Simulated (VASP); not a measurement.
A convergence study with VASP on I (space group Cm): a few settings are varied, all else stays as given below, so the limit is that of these other settings. The cell's lengths are 1 % over those of the tabulated start and one atom is moved, so it is off equilibrium.

```yaml
crystal:
  lattice:
    - [2.41895, -3.67135, 0.00000]
    - [2.41895, 3.67135, 0.00000]
    - [0.00000, 0.00000, 9.88790]
  atoms:
    - { symbol: I, position: [0.84600, 0.84600, 0.88300] }
    - { symbol: I, position: [0.65400, 0.65400, 0.38300] }
    - { symbol: I, position: [0.34600, 0.34600, 0.61700] }
    - { symbol: I, position: [0.16653, 0.16653, 0.11700] }
```

Level of theory: PBE GGA, VASP's PBE PAW potentials (set 64) (plane waves; VASP). The last row used: 550 eV cut-off, 4×4×2 Γ-centred mesh, Gaussian smearing of 0.050 eV, potentials I.

```json
[
 {"setting": "ALGO = Normal, EDIFF = 1E-2", "E (eV/atom)": "-1.4892", "pressure (GPa)": "0.07", "largest force (eV/Å)": "0.261", "electronic steps": "8"},
 {"setting": "ALGO = Normal, EDIFF = 1E-3", "E (eV/atom)": "-1.4892", "pressure (GPa)": "0.06", "largest force (eV/Å)": "0.272", "electronic steps": "9"},
 {"setting": "ALGO = Normal, EDIFF = 1E-4", "E (eV/atom)": "-1.4892", "pressure (GPa)": "0.09", "largest force (eV/Å)": "0.277", "electronic steps": "10"},
 {"setting": "ALGO = Normal, EDIFF = 1E-5", "E (eV/atom)": "-1.4892", "pressure (GPa)": "0.10", "largest force (eV/Å)": "0.272", "electronic steps": "12"},
 {"setting": "ALGO = Normal, EDIFF = 1E-6", "E (eV/atom)": "-1.4892", "pressure (GPa)": "0.10", "largest force (eV/Å)": "0.273", "electronic steps": "13"},
 {"setting": "ALGO = Normal, EDIFF = 1E-7", "E (eV/atom)": "-1.4892", "pressure (GPa)": "0.10", "largest force (eV/Å)": "0.273", "electronic steps": "16"},
 {"setting": "ALGO = Normal, EDIFF = 1E-8", "E (eV/atom)": "-1.4892", "pressure (GPa)": "0.10", "largest force (eV/Å)": "0.273", "electronic steps": "16"},
 {"setting": "ALGO = Normal, EDIFF = 1E-9", "E (eV/atom)": "-1.4892", "pressure (GPa)": "0.10", "largest force (eV/Å)": "0.273", "electronic steps": "19"},
 {"setting": "ALGO = Fast, EDIFF = 1E-2", "E (eV/atom)": "-1.4891", "pressure (GPa)": "0.01", "largest force (eV/Å)": "0.225", "electronic steps": "8"},
 {"setting": "ALGO = Fast, EDIFF = 1E-3", "E (eV/atom)": "-1.4892", "pressure (GPa)": "0.09", "largest force (eV/Å)": "0.283", "electronic steps": "9"},
 {"setting": "ALGO = Fast, EDIFF = 1E-4", "E (eV/atom)": "-1.4892", "pressure (GPa)": "0.10", "largest force (eV/Å)": "0.276", "electronic steps": "11"},
 {"setting": "ALGO = Fast, EDIFF = 1E-5", "E (eV/atom)": "-1.4892", "pressure (GPa)": "0.10", "largest force (eV/Å)": "0.275", "electronic steps": "12"},
 {"setting": "ALGO = Fast, EDIFF = 1E-6", "E (eV/atom)": "-1.4892", "pressure (GPa)": "0.10", "largest force (eV/Å)": "0.273", "electronic steps": "14"},
 {"setting": "ALGO = Fast, EDIFF = 1E-7", "E (eV/atom)": "-1.4892", "pressure (GPa)": "0.10", "largest force (eV/Å)": "0.273", "electronic steps": "16"},
 {"setting": "ALGO = Fast, EDIFF = 1E-8", "E (eV/atom)": "-1.4892", "pressure (GPa)": "0.10", "largest force (eV/Å)": "0.273", "electronic steps": "18"},
 {"setting": "ALGO = Fast, EDIFF = 1E-9", "E (eV/atom)": "-1.4892", "pressure (GPa)": "0.10", "largest force (eV/Å)": "0.273", "electronic steps": "21"},
 {"setting": "ALGO = All, EDIFF = 1E-2", "E (eV/atom)": "-1.4887", "pressure (GPa)": "0.08", "largest force (eV/Å)": "0.331", "electronic steps": "9"},
 {"setting": "ALGO = All, EDIFF = 1E-3", "E (eV/atom)": "-1.4892", "pressure (GPa)": "0.11", "largest force (eV/Å)": "0.294", "electronic steps": "11"},
 {"setting": "ALGO = All, EDIFF = 1E-4", "E (eV/atom)": "-1.4892", "pressure (GPa)": "0.09", "largest force (eV/Å)": "0.280", "electronic steps": "12"},
 {"setting": "ALGO = All, EDIFF = 1E-5", "E (eV/atom)": "-1.4892", "pressure (GPa)": "0.10", "largest force (eV/Å)": "0.274", "electronic steps": "14"},
 {"setting": "ALGO = All, EDIFF = 1E-6", "E (eV/atom)": "-1.4892", "pressure (GPa)": "0.10", "largest force (eV/Å)": "0.273", "electronic steps": "16"},
 {"setting": "ALGO = All, EDIFF = 1E-7", "E (eV/atom)": "-1.4892", "pressure (GPa)": "0.10", "largest force (eV/Å)": "0.273", "electronic steps": "17"},
 {"setting": "ALGO = All, EDIFF = 1E-8", "E (eV/atom)": "-1.4892", "pressure (GPa)": "0.10", "largest force (eV/Å)": "0.273", "electronic steps": "19"},
 {"setting": "ALGO = All, EDIFF = 1E-9", "E (eV/atom)": "-1.4892", "pressure (GPa)": "0.10", "largest force (eV/Å)": "0.273", "electronic steps": "23"}
]
```

Left out are rungs that failed or repeat a setting and relaxations that didn't move; long series are thinned to 24 rows.

The structure was generated: I was put into an ordered model structure (space group no. 64), which need not be its known phase. The cell was not relaxed at this level, it is distorted from the ideal structure.
